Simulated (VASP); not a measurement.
A convergence study with VASP on SnTe (rock salt): one setting is varied, all else stays as given below, so the limit is that of these other settings. Each run relaxes cell and ions from the cell shown.

```
SnTe
1.0
    0.00000     3.16000     3.16000
    3.16000     0.00000     3.16000
    3.16000     3.16000     0.00000
Sn Te
1 1
Direct
  0.00000   0.00000   0.00000
  0.50000   0.50000   0.50000
```

These are PBE GGA, VASP's PBE PAW potentials (set 64) (plane waves; VASP 6.6.1) values and carry that method's errors. The tightest run used: 550 eV cut-off, 11×11×11 Γ-centred mesh, Gaussian smearing of 0.050 eV, potentials Sn_d Te.

Gaps are read on the run's mesh, without spin–orbit coupling. SnTe's band edges lie at or near L, which even Γ-centred meshes include and odd ones miss, so gaps on odd meshes come out too large and don't converge smoothly with the others.

```csv
setting,relaxed volume (Å³/atom),E (eV/atom),gap on the mesh (eV),irreducible k-points
2×2×2 mesh,39.376,-2.9831,0.265,3
3×3×3 mesh,32.805,-3.8268,1.616,4
4×4×4 mesh,32.789,-3.7776,0.040,8
```

Q: These are the cheaper rows. Estimate the relaxed volume and energy at 11×11×11 mesh, and how far the last row shown lies from them.

A: 
| quantity | tightest run | last row shown is off by |
|---|---|---|
| relaxed volume (Å³/atom) | 32.891 | -0.102 |
| E (eV/atom) | -3.7827 | 0.0051 |

Left out are rungs that failed or repeat a setting and relaxations that didn't move; long series are thinned to 24 rows.

The compound is SnTe in the rock salt structure, which distorts at low temperature.
